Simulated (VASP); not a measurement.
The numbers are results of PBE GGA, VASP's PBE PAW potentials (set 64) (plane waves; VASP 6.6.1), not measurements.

A VASP calculation is set up with these files.

### KPOINTS
```
Automatic mesh
0
Gamma
1 1 1
0 0 0
```

POSCAR:
```
Zn36O37
10.5847750
  0.4659825738  -0.8071056216   0.0000000000
  0.4659825738   0.8071056216   0.0000000000
  0.0000000000   0.0000000000   1.0000000410
Zn O
36 37
Cart
  0.1543023803  -0.0902953307   0.2451499497
  0.1553843554   0.0897224793   0.9981797859
  0.1583388949  -0.0879571719   0.7478576099
  0.1589462576   0.0876709611   0.5017484696
  0.3107807874   0.1807186490   0.2451043930
  0.3107732964   0.3585649982   0.9980998480
  0.3106551720   0.1758715251   0.7478195420
  0.3108290089   0.3622012073   0.5018914383
  0.4651531349   0.4489484073   0.2511538234
  0.4662313608   0.6278242363   0.9981156170
  0.4662554461   0.4482830136   0.7508227948
  0.4631878937   0.6261344913   0.5018893659
  0.3108962742  -0.3566817549   0.2532790441
  0.3108031203  -0.1793037320   0.9982026287
  0.3108186276  -0.3653017695   0.7565444852
  0.3108398578  -0.1752935922   0.5016463722
  0.4673795648  -0.0901782476   0.2451241009
  0.4661503486   0.0897906175   0.9981521370
  0.4631135927  -0.0879385573   0.7479569636
  0.4625828874   0.0876724829   0.5016853252
  0.6197797878   0.1785497808   0.2533531533
  0.6207316108   0.3592405740   0.0058215587
  0.6272821770   0.1827858271   0.7565114163
  0.6210271221   0.3590433034   0.5020062015
  0.4677285592  -0.6285604868   0.2532967568
  0.4669138426  -0.4478547620   0.0056973712
  0.4602552519  -0.6243493225   0.7566067173
  0.4665833486  -0.4480831977   0.5020505589
  0.6224167708  -0.3580601642   0.2511649441
  0.6213290505  -0.1791884505   0.9981590656
  0.6213201046  -0.3587004618   0.7507834679
  0.6244444196  -0.1808994253   0.5018382054
  0.7768290881  -0.0906482505   0.2511715857
  0.7767228457   0.0887816071   0.0057414365
  0.7767580439  -0.0894596240   0.7508075169
  0.7767139031   0.0893563420   0.5020041737
  0.1451265157  -0.0956118701   0.4314158529
  0.1552996482   0.0898386072   0.1880038399
  0.1556561148  -0.0896018040   0.9389027627
  0.1454450385   0.0953288521   0.6991248350
  0.3108189960   0.1913894571   0.4313225847
  0.3107797925   0.3605418677   0.1870497905
  0.3107496005   0.1790938119   0.9388442214
  0.3107736579   0.3582368622   0.6911169164
  0.4664939059   0.4482823785   0.4403959972
  0.4645486573   0.6269359377   0.1870854456
  0.4670671957   0.4478483612   0.9401407363
  0.4664778352   0.6279840366   0.6911157273
  0.3108337827  -0.3548486046   0.4438846105
  0.3108379898  -0.1793966806   0.1880403111
  0.3108112951  -0.3607265196   0.9450366846
  0.3107957959  -0.1906434986   0.6990821649
  0.4764850927  -0.0955317356   0.4313684589
  0.4663200736   0.0899344276   0.1879409006
  0.4660038380  -0.0895010753   0.9388961071
  0.4759749856   0.0955206292   0.6991550606
  0.6179493467   0.1775254148   0.4439475737
  0.6217181174   0.3587243043   0.1949325436
  0.6233278126   0.1805148633   0.9450151725
  0.6216175934   0.3587623554   0.6915129624
  0.4695876587  -0.6296090345   0.4439247894
  0.4659648425  -0.4483750539   0.1948281014
  0.4641707355  -0.6266256316   0.9450754495
  0.4660348424  -0.4484144399   0.6915136314
  0.6211656652  -0.3587752037   0.4403643319
  0.6231065491  -0.1801386335   0.1871199256
  0.6205182829  -0.3590931092   0.9401066812
  0.6210864793  -0.1790143389   0.6910456564
  0.7768250973  -0.0891431956   0.4403668095
  0.7767353714   0.0900251495   0.1948922495
  0.7768097420  -0.0886261640   0.9400832810
  0.7767674858   0.0898177781   0.6914936356
  0.3107611672   0.0000678188   0.5678580315
```

**INCAR**
```
ALGO = Fast
EDIFF = 1E-6
ENCUT = 400
GGA = PE
ISMEAR = 0
ISPIN = 2
ISYM = 0
LASPH = .TRUE.
LCHARG = .FALSE.
LHYPERFINE = .TRUE.
LMAXMIX = 4
LORBIT = 11
LREAL = Auto
LWAVE = .TRUE.
MAGMOM = 73*0.0137
NELECT = 653.0
NELM = 100
NELMIN = 4
NUPDOWN = 1
PREC = Normal
SIGMA = 0.05
SYSTEM = Zn36O37
```

POTCAR, in this order: Zn O (PBE.64 set). Program: vasp_gam. Read from the step before: WAVECAR.

The run wrote:

**OSZICAR**
```
       N       E                     dE             d eps       ncg     rms          rms(c)
DAV:   1    -0.322980781577E+03   -0.32298E+03   -0.10861E-04  2192   0.125E-01    0.386E-02
RMM:   2    -0.322980760835E+03    0.20741E-04   -0.95460E-05  1796   0.194E-02    0.324E-02
RMM:   3    -0.322980757400E+03    0.34353E-05   -0.17528E-05  1589   0.778E-03    0.665E-03
RMM:   4    -0.322980757185E+03    0.21461E-06   -0.49868E-06  1221   0.298E-03
   1 F= -.32298076E+03 E0= -.32296629E+03  d E =-.289342E-01  mag=     1.0000
```

File OUTCAR:
```
------------------------ aborting loop because EDIFF is reached ----------------------------------------
  FORCE on cell =-STRESS in cart. coord.  units (eV):
  Direction    XX          YY          ZZ          XY          YZ          ZX
  --------------------------------------------------------------------------------------
  Total      -26.2043017    -25.6875034    -28.8694140      0.0073394      0.0032610      0.0008402
  in kB      -47.0661006    -46.1378684    -51.8529652      0.0131824      0.0058571      0.0015091
  external PRESSURE =     -48.3523114 kB  Pullay stress =       0.0000000 kB
  volume of cell :      892.02
      direct lattice vectors                 reciprocal lattice vectors
     4.932320697 -8.543031406  0.000000000     0.101372159 -0.058527234  0.000000000
     4.932320697  8.543031406  0.000000000     0.101372159  0.058527234  0.000000000
     0.000000000  0.000000000 10.584775434     0.000000000  0.000000000  0.094475316
 POSITION                                       TOTAL-FORCE (eV/Angst)
 -----------------------------------------------------------------------------------
      1.63326     -0.95576      2.59486         0.000319      0.000784      0.012691
      1.64471      0.94969     10.56551         0.003822     -0.003364      0.002374
      1.67598     -0.93101      7.91590         0.004007     -0.003004      0.006386
      1.68241      0.92798      5.31089        -0.001961      0.005660     -0.001706
      3.28954      1.91287      2.59437         0.001463      0.002786      0.011472
      3.28947      3.79533     10.56466        -0.006178      0.008613      0.001105
      3.28822      1.86156      7.91550         0.004756      0.000870      0.004869
      3.29006      3.83382      5.31241        -0.001976      0.005215      0.005655
      4.92354      4.75202      2.65841         0.000234      0.003728      0.003639
      4.93495      6.64538     10.56483        -0.006821     -0.002378      0.004268
      4.93521      4.74497      7.94729         0.000044     -0.001110     -0.000392
      4.90274      6.62749      5.31239        -0.008475     -0.003648      0.009901
      3.29077     -3.77540      2.68090         0.000816     -0.007948     -0.007833
      3.28978     -1.89789     10.56575        -0.000577      0.007289     -0.002835
      3.28995     -3.86664      8.00785        -0.000138      0.002044     -0.004240
      3.29017     -1.85544      5.30981        -0.000326     -0.002057      0.003907
      4.94711     -0.95452      2.59458         0.000816     -0.001805      0.011289
      4.93410      0.95041     10.56522        -0.007260     -0.003830     -0.004306
      4.90195     -0.93081      7.91696         0.005986      0.005872     -0.002017
      4.89634      0.92799      5.31023         0.004576      0.007068      0.009326
      6.56023      1.88991      2.68169         0.011077      0.002896     -0.011282
      6.57030      3.80248      0.06162        -0.006548      0.002514     -0.002520
      6.63964      1.93475      8.00750        -0.003778     -0.001402     -0.001339
      6.57343      3.80039      5.31362         0.001034     -0.002593     -0.005979
      4.95080     -6.65317      2.68109        -0.003387      0.002752     -0.009080
      4.94218     -4.74044      0.06031         0.003849      0.003017      0.000205
      4.87170     -6.60860      8.00851         0.002072     -0.001996     -0.006017
      4.93868     -4.74286      5.31409        -0.001333     -0.000986     -0.008745
      6.58814     -3.78999      2.65852         0.002368     -0.000952      0.005406
      6.57663     -1.89667     10.56529         0.006192     -0.006418      0.001847
      6.57653     -3.79676      7.94687        -0.001890     -0.001397      0.001320
      6.60960     -1.91478      5.31184         0.004124     -0.005347      0.008030
      8.22256     -0.95949      2.65859         0.001979     -0.000297      0.002835
      8.22144      0.93973      0.06077         0.000563     -0.002761      0.002059
      8.22181     -0.94691      7.94713         0.000795     -0.001228     -0.000306
      8.22134      0.94582      5.31360         0.000600      0.001772     -0.009357
      1.53613     -1.01203      4.56644        -0.001710     -0.000967      0.003994
      1.64381      0.95092      1.98998        -0.012093      0.005189     -0.010035
      1.64758     -0.94841      9.93807        -0.013195     -0.001496     -0.001801
      1.53950      1.00903      7.40008        -0.001874      0.005386     -0.004177
      3.28995      2.02581      4.56545        -0.003012     -0.001394      0.012845
      3.28953      3.81625      1.97988         0.001476      0.003666      0.001399
      3.28921      1.89567      9.93745        -0.002059      0.020223      0.000224
      3.28947      3.79186      7.31532        -0.000973      0.005417      0.000226
      4.93773      4.74497      4.66149        -0.004825      0.000410     -0.003356
      4.91714      6.63598      1.98026        -0.003370     -0.004595      0.001536
      4.94380      4.74037      9.95118        -0.000255      0.000183      0.006364
      4.93756      6.64707      7.31530        -0.000047     -0.002030     -0.000370
      3.29011     -3.75599      4.69842         0.001297      0.005905     -0.005934
      3.29015     -1.89887      1.99036         0.003847     -0.007382     -0.010115
      3.28987     -3.81821     10.00300         0.000418     -0.009011      0.000140
      3.28970     -2.01792      7.39963         0.000106     -0.003577     -0.003105
      5.04349     -1.01118      4.56594         0.004871     -0.004044      0.005568
      4.93589      0.95194      1.98931         0.007978      0.000945     -0.007694
      4.93255     -0.94735      9.93800         0.006533     -0.007707      0.002399
      5.03809      1.01106      7.40040         0.002547     -0.010219     -0.007154
      6.54085      1.87907      4.69909         0.001389     -0.004944     -0.008153
      6.58075      3.79702      2.06332        -0.003236      0.003088      0.005489
      6.59778      1.91071     10.00277         0.010218      0.001456      0.000472
      6.57968      3.79742      7.31951        -0.002610      0.000079     -0.007465
      4.97048     -6.66427      4.69884         0.000019     -0.002813     -0.008730
      4.93213     -4.74595      2.06221         0.002274     -0.000695      0.007906
      4.91314     -6.63269     10.00341        -0.003767      0.001558     -0.000076
      4.93287     -4.74637      7.31952         0.000943      0.004939     -0.003123
      6.57490     -3.79755      4.66116        -0.000862     -0.002713      0.002766
      6.59544     -1.90673      1.98062         0.000746      0.000647     -0.000463
      6.56805     -3.80092      9.95082         0.002016     -0.009254      0.005106
      6.57406     -1.89483      7.31456        -0.007212     -0.002874      0.003270
      8.22252     -0.94356      4.66118         0.000322     -0.002533      0.002066
      8.22157      0.95290      2.06289         0.002597     -0.000150      0.007286
      8.22236     -0.93809      9.95057        -0.001023      0.002895      0.010104
      8.22191      0.95070      7.31930        -0.000548      0.003701     -0.007621
      3.28934      0.00072      6.01065         0.002231      0.004351     -0.020418
 -----------------------------------------------------------------------------------
    total drift:                               -0.028863     -0.006897     -0.005151
  FREE ENERGIE OF THE ION-ELECTRON SYSTEM (eV)
  ---------------------------------------------------
  free  energy   TOTEN  =      -322.9807571852 eV

  energy  without entropy=     -322.9518229851  energy(sigma->0) =     -322.96629009

 total charge

# of ion       s       p       d       tot
------------------------------------------
    1        0.444   0.464   9.885  10.794
    2        0.440   0.455   9.886  10.781
    3        0.430   0.437   9.881  10.748
    4        0.435   0.450   9.847  10.731
    5        0.444   0.465   9.885  10.794
    6        0.441   0.457   9.886  10.783
    7        0.430   0.437   9.881  10.748
    8        0.452   0.478   9.888  10.817
    9        0.439   0.454   9.885  10.779
   10        0.441   0.457   9.886  10.784
   11        0.439   0.454   9.885  10.779
...
```
(Selected blocks of OUTCAR.)

At this cut-off the stress carries a Pulay error, which pulls relaxed volumes low. The cell is charged, with a uniform compensating background.  The supercell is sampled at Γ alone, which is coarse: total energies, pressure and levels can be off, energies of defects by several tenths of an eV.

The cell is a supercell with a defect, built from ZnO (wurtzite): O_i, charge +1. The added O sits in the open channel (octahedral site), not as a split interstitial with two O sharing one site, which is usually found lower in energy at this charge. The total moment is held at 1 μB, and smearing spreads one electron over two nearly degenerate spin-up levels, so this need not be the defect's ground state.
